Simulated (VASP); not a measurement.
Method: r2SCAN meta-GGA, VASP's PBE PAW potentials (set 64) (plane waves; VASP).

VASP input:

File KPOINTS:
```
Automatic mesh
0
Gamma
12 12 12
0 0 0
```

### POSCAR
```
Cr
1
    2.8269019341    -0.0000000000     0.0000000000
    0.0000000000     2.8269019341     0.0000000000
   -0.0000000000     0.0000000000     2.8269019341
Cr
2
Direct
  0.0000000000   0.0000000000   0.0000000000
  0.5000000000   0.5000000000   0.5000000000
```

**INCAR**
```
ALGO = Normal
EDIFF = 1E-6
EDIFFG = -0.01
ENCUT = 400
IBRION = 2
ISIF = 3
ISMEAR = 1
LASPH = .TRUE.
LCHARG = .FALSE.
LMAXMIX = 4
LMIXTAU = .TRUE.
LREAL = .FALSE.
LWAVE = .FALSE.
METAGGA = R2SCAN
NELM = 100
NSW = 60
PREC = Accurate
SIGMA = 0.1
SYSTEM = Cr
```

POTCAR, in this order: Cr_pv (PBE.64 set). Program: vasp_std.

Output

### OSZICAR
```
       N       E                     dE             d eps       ncg     rms          rms(c)
DAV:   1     0.192299293051E+03    0.19230E+03   -0.12824E+04  2712   0.158E+03
DAV:   2    -0.303888374342E+02   -0.22269E+03   -0.22122E+03  2800   0.471E+02
DAV:   3    -0.381003368573E+02   -0.77115E+01   -0.76144E+01  3624   0.995E+01
DAV:   4    -0.382205537872E+02   -0.12022E+00   -0.12020E+00  3552   0.121E+01
DAV:   5    -0.382221775911E+02   -0.16238E-02   -0.16238E-02  3888   0.958E-01    0.227E+01
DAV:   6    -0.295941800159E+02    0.86280E+01   -0.35072E+01  2792   0.777E+01    0.509E+00
DAV:   7    -0.295615192235E+02    0.32661E-01   -0.14830E+00  2776   0.156E+01    0.248E+00
DAV:   8    -0.296378157321E+02   -0.76297E-01   -0.57234E-01  3656   0.920E+00    0.266E+00
DAV:   9    -0.296265767904E+02    0.11239E-01   -0.76493E-02  3848   0.330E+00    0.235E+00
DAV:  10    -0.296018301563E+02    0.24747E-01   -0.20580E-02  2976   0.135E+00    0.102E+00
DAV:  11    -0.296115530083E+02   -0.97229E-02   -0.27096E-02  2688   0.226E+00    0.511E-01
DAV:  12    -0.296207068829E+02   -0.91539E-02   -0.45260E-03  2824   0.763E-01    0.721E-02
DAV:  13    -0.296207248652E+02   -0.17982E-04   -0.23804E-04  4872   0.115E-01    0.635E-02
DAV:  14    -0.296207219382E+02    0.29270E-05   -0.10416E-05  3008   0.411E-02    0.108E-02
DAV:  15    -0.296207248246E+02   -0.28864E-05   -0.18837E-06  2128   0.144E-02    0.114E-02
DAV:  16    -0.296207252735E+02   -0.44888E-06   -0.12269E-06  1560   0.120E-02
   1 F= -.29620725E+02 E0= -.29620391E+02  d E =-.296207E+02
       N       E                     dE             d eps       ncg     rms          rms(c)
DAV:   1    -0.296228183478E+02   -0.20935E-02   -0.46052E-02  2808   0.326E+00    0.402E-01
DAV:   2    -0.296206896861E+02    0.21287E-02   -0.14493E-02  2840   0.135E+00    0.770E-02
DAV:   3    -0.296206918216E+02   -0.21354E-05   -0.24584E-04  2816   0.201E-01    0.397E-02
DAV:   4    -0.296206469138E+02    0.44908E-04   -0.11688E-04  3032   0.981E-02    0.282E-02
DAV:   5    -0.296206000911E+02    0.46823E-04   -0.92444E-06  3384   0.274E-02    0.423E-02
DAV:   6    -0.296206908489E+02   -0.90758E-04   -0.69264E-05  2728   0.856E-02    0.254E-02
DAV:   7    -0.296206931446E+02   -0.22957E-05   -0.25701E-06  2088   0.222E-02    0.164E-02
DAV:   8    -0.296206932303E+02   -0.85694E-07   -0.52150E-07  1360   0.987E-03
   2 F= -.29620693E+02 E0= -.29620367E+02  d E =0.320432E-04
       N       E                     dE             d eps       ncg     rms          rms(c)
DAV:   1    -0.296215893986E+02   -0.89625E-03   -0.18572E-02  2800   0.207E+00    0.257E-01
DAV:   2    -0.296207423876E+02    0.84701E-03   -0.58067E-03  2832   0.856E-01    0.507E-02
DAV:   3    -0.296207440347E+02   -0.16471E-05   -0.94693E-05  2816   0.126E-01    0.261E-02
DAV:   4    -0.296207256514E+02    0.18383E-04   -0.48032E-05  3048   0.618E-02    0.184E-02
DAV:   5    -0.296207038558E+02    0.21796E-04   -0.50703E-06  3224   0.207E-02    0.286E-02
DAV:   6    -0.296207403370E+02   -0.36481E-04   -0.32857E-05  2728   0.590E-02    0.162E-02
DAV:   7    -0.296207397356E+02    0.60140E-06   -0.10524E-06  1480   0.148E-02
   3 F= -.29620740E+02 E0= -.29620408E+02  d E =-.144621E-04
```

File OUTCAR:
```
------------------------ aborting loop because EDIFF is reached ----------------------------------------
  FORCE on cell =-STRESS in cart. coord.  units (eV):
  Direction    XX          YY          ZZ          XY          YZ          ZX
  --------------------------------------------------------------------------------------
  Total        0.0153940      0.0153940      0.0153940     -0.0000000     -0.0000000      0.0000000
  in kB        1.0908406      1.0908406      1.0908406     -0.0000000     -0.0000000      0.0000000
  external PRESSURE =       1.0908406 kB  Pullay stress =       0.0000000 kB
  volume of cell :       22.61
      direct lattice vectors                 reciprocal lattice vectors
     2.827701773 -0.000000000  0.000000000     0.353644083  0.000000000 -0.000000000
     0.000000000  2.827701773  0.000000000     0.000000000  0.353644083 -0.000000000
     0.000000000  0.000000000  2.827701773    -0.000000000 -0.000000000  0.353644083
 POSITION                                       TOTAL-FORCE (eV/Angst)
 -----------------------------------------------------------------------------------
      0.00000      0.00000      0.00000        -0.000000     -0.000000     -0.000000
      1.41385      1.41385      1.41385         0.000000      0.000000      0.000000
 -----------------------------------------------------------------------------------
    total drift:                                0.000000     -0.000000      0.000000
  FREE ENERGIE OF THE ION-ELECTRON SYSTEM (eV)
  ---------------------------------------------------
  free  energy   TOTEN  =       -29.6207397356 eV

  energy  without entropy=      -29.6197443748  energy(sigma->0) =      -29.62040795

 reached required accuracy - stopping structural energy minimisation
```
(Selected blocks of OUTCAR.)

CONTCAR:
```
Cr
   1.00000000000000
     2.8277017730828988   -0.0000000000000000    0.0000000000000000
     0.0000000000000000    2.8277017730828988    0.0000000000000000
     0.0000000000000000    0.0000000000000000    2.8277017730828988
  Cr
     2
Direct
     0.0000000000000000    0.0000000000000000    0.0000000000000000
     0.5000000000000000    0.5000000000000000    0.5000000000000000
```

**OUTCAR**
```
 val. band max:       11.2659209486   @ k =   0.3333   0.0833   0.0000

 cond. band min:      11.2941978141   @ k =   0.1667   0.1667   0.0833


 Fermi energy:        11.2674041204

 k-point     1 :       0.0000    0.0000    0.0000
  band No.  band energies     occupation
      1     -33.7795      2.00000
      2     -33.7795      2.00000
      3     -33.7795      2.00000
      4     -33.0798      2.00000
      5     -33.0798      2.00000
      6     -33.0798      2.00000
      7       2.7303      2.00000
      8       6.6860      2.00000
      9       6.6860      2.00000
     10      10.2337      2.00000
     11      10.2337      2.00000
     12      10.2337      2.00000
     13      12.6661     -0.00000
     14      12.6661     -0.00000
     15      13.7947      0.00000
     16      13.7947      0.00000

 k-point     2 :       0.0833    0.0000    0.0000
  band No.  band energies     occupation
      1     -33.7795      2.00000
      2     -33.7663      2.00000
      3     -33.7663      2.00000
      4     -33.1054      2.00000
      5     -33.0908      2.00000
      6     -33.0908      2.00000
      7       2.8932      2.00000
      8       6.7728      2.00000
      9       6.7784      2.00000
     10      10.2250      2.00000
     11      10.2250      2.00000
     12      10.2884      2.00000
     13      12.5475     -0.00000
     14      12.7103     -0.00000
     15      13.5829      0.00000
     16      13.5829      0.00000

 k-point     3 :       0.1667    0.0000    0.0000
  band No.  band energies     occupation
      1     -33.7802      2.00000
      2     -33.7289      2.00000
      3     -33.7289      2.00000
      4     -33.1775      2.00000
      5     -33.1238      2.00000
      6     -33.1238      2.00000
      7       3.3681      2.00000
      8       7.0238      2.00000
      9       7.0282      2.00000
     10      10.2096      2.00000
     11      10.2096      2.00000
     12      10.4494      2.00000
     13      12.2025     -0.00000
...
```

The crystal is non-magnetic bcc Cr in the two-atom cubic cell, which could also hold antiferromagnetic order. This run relaxes it. Symmetry was kept, so distortions that lower it aren't found. The start is the result of an earlier pass. The run is not spin-polarised, so no magnetic state was tried.
